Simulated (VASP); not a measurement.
SiSO, 3 atoms in the cell. The cell holds a slab with vacuum, 3 atoms: a = 3.142 Å, b = 3.030 Å, c = 32.000 Å, α = 90.00°, β = 90.00°, γ = 121.22°. The cell was built by a generator and needn't be a form met in nature. The cell isn't the ideal one: strain along x +0.050, atoms relaxed.

- Program: VASP 6.6.1
- Task: relaxation of the atoms
- Functional: PBE
- Dispersion: D3(BJ)
- Potentials or basis: VASP PAW PBE potentials, release 64 (Si, O, S)
- Cutoff: 520 eV
- k mesh: 12 × 12 × 1
- Occupations: gaussian, width 0.02 eV
- Spin: no spin polarisation
- Dipole correction: yes
- Further INCAR settings: ALGO = Fast; EDIFF = 1e-07; IBRION = 2; EDIFFG = -0.01; NSW = 60

Potentials or basis: VASP PAW PBE potentials, release 64 (Si, O, S).

Launch:

```bash
$ cat potpaw_PBE.64/Si/POTCAR potpaw_PBE.64/O/POTCAR potpaw_PBE.64/S/POTCAR > POTCAR
$ mpirun -np 1 vasp_std > vasp.out
```

Hardware: 1 thread of Intel(R) Xeon(R) 6975P-C (Granite Rapids) (shared host).

Question: Estimate the wall time of this run.

Answer: Wall time 6.9 min on 1 thread of Intel(R) Xeon(R) 6975P-C (Granite Rapids), on a shared host, peak memory 0.49 GiB. Counts: scf iterations 132, k points 43, ion steps 11.
